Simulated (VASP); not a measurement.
VASP runs on Rb2ZnF4 (atoms displaced from the space group 139 structure) share one base input (LDA (Ceperley-Alder, Perdew-Zunger), plane waves, VASP's LDA PAW potentials (set 64)) and change the settings named in each case.

**KPOINTS**
```
Regular mesh
0
G
 3 3 4
```

File POSCAR:
```
Rb2ZnF4
13.682540
 -0.1506595267   0.1506595267   0.5000000000
  0.1506595267  -0.1506595267   0.5000000000
  0.1506595267   0.1506595267  -0.5000000000
Rb Zn F
2 1 4
Direct
  0.3435190000   0.3605250000  -0.0018180000
  0.6432930000   0.6462530000  -0.0066070000
 -0.0019850000  -0.0048050000  -0.0029820000
  0.1542910000   0.1486470000   0.0065210000
  0.8526550000   0.8469940000  -0.0032260000
  0.5061710000  -0.0000090000   0.5036130000
  0.0020550000   0.5023960000   0.5044980000
```

### INCAR
```
! general
SYSTEM  = Rb2ZnF4
PREC    = Accurate
ENCUT   = 400
LREAL   = .FALSE.
LASPH   = .TRUE.

! electronic loop
EDIFF   = 1E-6
NELM    = 100
ALGO    = Normal
LMAXMIX = 4

! smearing
ISMEAR  = 0
SIGMA   = 0.01

! ions
ISIF    = 2

! output
LWAVE   = .FALSE.
LCHARG  = .FALSE.
```

POTCAR, in this order: Rb_sv Zn F (LDA.64 set). Program: vasp_std.

```
change                                                                                                                                                                          E(σ→0) (eV/atom)  pressure (GPa)  largest force (eV/Å)
------------------------------------------------------------------------------------------------------------------------------------------------------------------------------  ----------------  --------------  --------------------
base run                                                                                                                                                                                 -4.5621           -9.92                 0.326
GGA = PS, POTCAR Rb_sv Zn F (PBE.64 set)                                                                                                                                                 -4.2392           -6.39                 0.347
GGA_COMPAT = .FALSE., LNONCOLLINEAR = .TRUE., LSORBIT = .TRUE., MAGMOM = 0.0 0.0 0.0 0.0 0.0 0.0 0.0 0.0 0.0 0.0 0.0 0.0 0.0 0.0 0.0 0.0 0.0 0.0 0.0 0.0 0.0, program vasp_ncl           -4.5707           -9.97                 0.326
KPOINTS 2×2×2 Γ-centred mesh                                                                                                                                                             -4.5605           -9.97                 0.326
LDAU = .TRUE., LDAUJ = 0 0 0, LDAUL = -1 2 -1, LDAUTYPE = 2, LDAUU = 0 3.0 0                                                                                                             -4.5588             [?]                   [?]
```

Problem. Complete the blanks.

Solution. 
- LDAU = .TRUE., LDAUJ = 0 0 0, LDAUL = -1 2 -1, LDAUTYPE = 2, LDAUU = 0 3.0 0, pressure (GPa): -11.00
- LDAU = .TRUE., LDAUJ = 0 0 0, LDAUL = -1 2 -1, LDAUTYPE = 2, LDAUU = 0 3.0 0, largest force (eV/Å): 0.455

Energies of different potentials or functionals have different zeros.  At 400 eV the pressure can carry a Pulay error.

Left out are runs that ran out of time, are held back, or changed the cell or the kind of run, fixed moments of cells without a moment, rows past the twelfth, gaps on odd meshes, pressures of charged cells and columns that move by less than the noise.

The structure comes from a computed database's Rb2ZnF4 entry; how it stands against other phases isn't given here. The cell was not relaxed at this level, its atoms were moved at random.
